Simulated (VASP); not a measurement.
```
BeO
1.0
    1.35000    -2.33827     0.00000
    1.35000     2.33827     0.00000
    0.00000     0.00000     4.38000
Be O
2 2
Direct
  0.66667   0.33333   0.50000
  0.33333   0.66667   0.00000
  0.66667   0.33333   0.87800
  0.33333   0.66667   0.37800
```

The base run (VASP): PBE GGA, plane waves, VASP's PBE PAW potentials (set 64). Numerical set-up: 520 eV cut-off, 8×8×5 Γ-centred mesh, Gaussian smearing of 0.050 eV, potentials Be O.

One setting is varied; ΔE counts from the most expensive setting. The base run took about 10 core-seconds. The timings are rough (shared machines, no repeats); factors under 2 mean little.

Pressures at a finite cut-off, here 520 eV, hold a Pulay part, which wasn't tested here.

| setting | cost over the base run | electronic steps | ΔE (meV/atom) | pressure (GPa) |
|---|---|---|---|---|
| KPOINTS 2×2×1 Γ-centred mesh | about 1/3 | 12 | 177.5 | 5.72 |
| KPOINTS 3×3×2 Γ-centred mesh | within a factor of 2 | 12 | 24.1 | 3.91 |
| KPOINTS 5×5×3 Γ-centred mesh | within a factor of 2 | 12 | 0.6 | 3.45 |
| KPOINTS 6×6×4 Γ-centred mesh | within a factor of 2 | 12 | 0.1 | 3.44 |
| base run | reference | 12 | 0.0 | 3.43 |
| KPOINTS 10×10×6 Γ-centred mesh | within a factor of 2 | 12 | 0.0 | 3.43 |
| KPOINTS 12×12×8 Γ-centred mesh | about 3 times | 12 | 0.0 | 3.43 |
| KPOINTS 13×13×8 Γ-centred mesh | about 4 times | 12 | 0.0 | 3.43 |

Left out are runs that failed, have no time on record or changed the cell.

The compound is BeO in the wurtzite structure. The cell was not relaxed at this level.
